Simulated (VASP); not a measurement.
**PbCl₂ (distorted fluorite), PBE single-point calculation: the unnamed code's output and VASP's**

```xyz
3
Lattice="-0.1327 3.4361 3.4234 3.4200 -0.0334 3.3241 3.4239 3.3407 -0.0374" Properties=species:S:1:pos:R:3 pbc="T T T"
Pb    3.4464    0.0228    3.3437
Cl    1.6542    1.6803    1.6946
Cl    5.0530    5.0133    5.0006
```

The unnamed code printed

```
SCF 1 converged in 6 iterations: F = -14068.774517 eV  dr2 = 1.12e-8
  greatest PAW one-centre occupation: 0.982 electrons in one spin orbital (limit 2), on the Pb atom at site 0 (counted from 0), in its partial waves of l = 2
SCF converged after 6 iterations
Free energy (F): -14068.774517 eV
Harris-Foulkes:  -14068.774517 eV  (|F-HF|=2.74e-8)
Internal energy: -14068.774517 eV  (E = F + TS)
E sigma→0 (E₀):  -14068.774517 eV
Fermi energy:    6.272152 eV
--- Per-component energies (eV) ---
  E_band       = -113.013142
  E_kinetic    = 610.064350
  E_local      = -1712.457469  (includes V_loc(G=0)·N_el)
  E_nonlocal   = 407.219226
  E_hartree    = 641.045600
  E_xc         = -436.692537
  E_vxc        = -378.311120  (∫ρ·V_xc dr)
  E_paw        = -11720.216788  (= ΣΔE_a)
  E_vpaw       = -321.619657  (= ΣTr[D̂ρ^β])
  E_aug_tail   = 0.000228  (compensation charges beyond the density's cutoff)
  E_ewald      = -1857.737129
  E_smearing   = -0.000000  (= −TS)
  E_closure    = 0.000000  (closes the sum)
  Σ components = -14068.774517   (vs F -14068.774517, Δ=0.00e0)
--- Forces (eV/Å), atoms counted from 1 ---
  atom   1  Pb    -0.07457898    -0.16653033    -0.06532307
  atom   2  Cl     0.09080582     0.14428244     0.06046271
  atom   3  Cl    -0.01622946     0.02223838     0.00485434
  max |Σ_I F_I| component: 9.51e-6 eV/Å
--- Stress (GPa, compression-positive) ---
        3.477751       0.449520       0.568816
        0.449520       4.642098       0.127203
        0.568816       0.127203       4.832890
  P = ⅓ Tr σ = 4.3176 GPa (43.176 kbar)
--- Band table (eV; the first three rows and the last of 112) ---
  k-point 0: bands = ["-10.8230", "-10.8208", "-10.8161", "-10.7914", "-10.7859", "-9.7158", "-8.3860", "-0.4790", "2.2741", "2.3492", "2.4246", "3.1199", "3.3772", "3.4203", "8.1355", "8.2441", "8.4525", "12.6700"]
  k-point 1: bands = ["-10.8497", "-10.8175", "-10.8147", "-10.7915", "-10.7854", "-9.6053", "-8.4106", "-0.9031", "2.1438", "2.2703", "2.3478", "3.0948", "3.2847", "3.8808", "8.3803", "8.5100", "8.7641", "13.3887"]
  k-point 2: bands = ["-10.9099", "-10.8124", "-10.8116", "-10.7906", "-10.7824", "-9.2909", "-8.5495", "-1.6118", "2.0943", "2.2095", "2.2491", "2.9173", "3.0484", "4.3973", "9.1378", "9.3246", "9.5164", "13.9619"]
  k-point 111: bands = ["-10.9505", "-10.8131", "-10.8124", "-10.7814", "-10.7805", "-8.9340", "-8.7808", "-2.0046", "1.9848", "2.1742", "2.2946", "2.8209", "2.8937", "4.6021", "9.7598", "9.8379", "10.2306", "13.4308"]
```

Datasets and cutoffs are each program's own. VASP's cell holds 28 valence electrons and the unnamed code's 28. The unnamed code's stress includes a Pulay correction; VASP's doesn't.

What does VASP give for the same cell and level of theory?

gap between bands v and c on the k mesh 3.36 eV; least direct gap on the k mesh 4.00 eV; pressure 4.2 GPa; largest force 0.19 eV/Å.

From OUTCAR

```
k-points           NKPTS =    112   k-points in BZ     NKDIM =    112   number of bands    NBANDS=     21

   NELECT =      28.0000    total number of electrons

   dimension x,y,z NGX =    36 NGY =   36 NGZ =   36
   dimension x,y,z NGXF=    72 NGYF=   72 NGZF=   72

  energy-cutoff  :      520.00
  volume of cell :       80.53
      direct lattice vectors                 reciprocal lattice vectors
    -0.132700000  3.436100000  3.423400000    -0.137889690  0.142928151  0.143303914
     3.420000000 -0.033400000  3.324100000     0.143620713 -0.145500299  0.151607188
     3.423900000  3.340700000 -0.037400000     0.143263296  0.150874029 -0.145880473

 k-points in reciprocal lattice and weights: KPOINTS created by Atomic Simulation Env
   0.00000000  0.00000000  0.00000000       0.005
   0.16666667  0.00000000  0.00000000       0.009
   0.33333333  0.00000000  0.00000000       0.009
   0.50000000  0.00000000  0.00000000       0.005
   0.00000000  0.16666667 -0.00000000       0.009
   0.16666667  0.16666667 -0.00000000       0.009
   0.33333333  0.16666667  0.00000000       0.009
   0.50000000  0.16666667  0.00000000       0.009
   ...

 E-fermi :   2.9043

 k-point     1 :       0.0000    0.0000    0.0000
  band No.  band energies     occupation
      1     -12.9664      2.00000
      2     -12.9640      2.00000
      3     -12.9594      2.00000
      4     -12.9351      2.00000
      5     -12.9293      2.00000
      6     -11.8639      2.00000
      7     -10.5337      2.00000
      8      -2.6404      2.00000
      9       0.1256      2.00000
     10       0.2006      2.00000
     11       0.2767      2.00000
     12       0.9720      2.00000
     13       1.2289      2.00000
     14       1.2718      2.00000
     15       5.9935      0.00000
     16       6.1026      0.00000
     17       6.3124      0.00000
     18      10.5203      0.00000
     19      11.0440      0.00000
     20      11.2563      0.00000
     21      15.9366      0.00000

 k-point     2 :       0.1667    0.0000    0.0000
  band No.  band energies     occupation
      1     -12.9888      2.00000
      2     -12.9613      2.00000
      3     -12.9569      2.00000
      4     -12.9357      2.00000
      5     -12.9291      2.00000
      6     -11.7584      2.00000
      7     -10.5716      2.00000
      8      -3.0732      2.00000
      9       0.0632      2.00000
     10       0.1710      2.00000
     11       0.2068      2.00000
     12       0.9520      2.00000
     13       1.1461      2.00000
     14       1.7339      2.00000
     15       6.1434      0.00000
     16       6.3884      0.00000
     17       6.6112      0.00000
     18      11.2278      0.00000
     19      11.4201      0.00000
     20      11.5764      0.00000
     21      14.4825      0.00000

 k-point     3 :       0.3333    0.0000    0.0000
  band No.  band energies     occupation
      1     -13.0365      2.00000
      2     -12.9577      2.00000
      3     -12.9517      2.00000
      4     -12.9366      2.00000
      5     -12.9276      2.00000
      6     -11.4635      2.00000
      7     -10.7304      2.00000
      8      -3.7573      2.00000
      9       0.0572      2.00000
     10       0.0844      2.00000
     11       0.1458      2.00000
     12       0.8639      2.00000
     13       0.9485      2.00000
     14       2.2866      2.00000
     15       6.8779      0.00000
     16       7.0452      0.00000
     17       7.2953      0.00000
     18      11.8996      0.00000
     19      12.1352      0.00000
     20      12.2365      0.00000
     21      13.9944      0.00000

 k-point     4 :       0.5000    0.0000    0.0000
  band No.  band energies     occupation
      1     -13.0613      2.00000
      2     -12.9563      2.00000
      3     -12.9494      2.00000
      4     -12.9367      2.00000
      5     -12.9263      2.00000
      6     -11.1451      2.00000
      7     -10.9816      2.00000
      8      -4.0433      2.00000
      9      -0.0003      2.00000
     10       0.1036      2.00000
     11       0.1377      2.00000
     12       0.8144      2.00000
     13       0.8471      2.00000
     14       2.4536      2.00000
     15       7.4311      0.00000
     16       7.5129      0.00000
     17       7.7044      0.00000
     18      11.5094      0.00000
     19      12.3446      0.00000
     20      12.4295      0.00000
     21      13.8672      0.00000

 ...

  Total        1.7041127      2.2888331      2.3842931      0.2252229      0.0643366      0.2850306
  in kB       33.9061119     45.5400811     47.4394138      4.4811777      1.2800827      5.6711501
  external PRESSURE =      42.2952023 kB  Pullay stress =       0.0000000 kB

 POSITION                                       TOTAL-FORCE (eV/Angst)
 -----------------------------------------------------------------------------------
      3.44644      0.02279      3.34374        -0.074434     -0.166254     -0.065151
      1.65421      1.68030      1.69455         0.090724      0.144139      0.060301
      5.05299      5.01334      5.00061        -0.016290      0.022116      0.004850
 -----------------------------------------------------------------------------------
    total drift:                                0.000151      0.000095      0.000053

  FREE ENERGIE OF THE ION-ELECTRON SYSTEM (eV)
  ---------------------------------------------------
  free  energy   TOTEN  =       -10.5847983931 eV

  energy  without entropy=      -10.5847983931  energy(sigma->0) =      -10.58479839
```

Run time: the PBE single point behind this (3 atoms in its input) took 1.9 min of wall time on one MPI rank of Intel Xeon Platinum 8488C. Command: `mpirun -np 1 vasp_std`. The host was shared, so the time is rough.
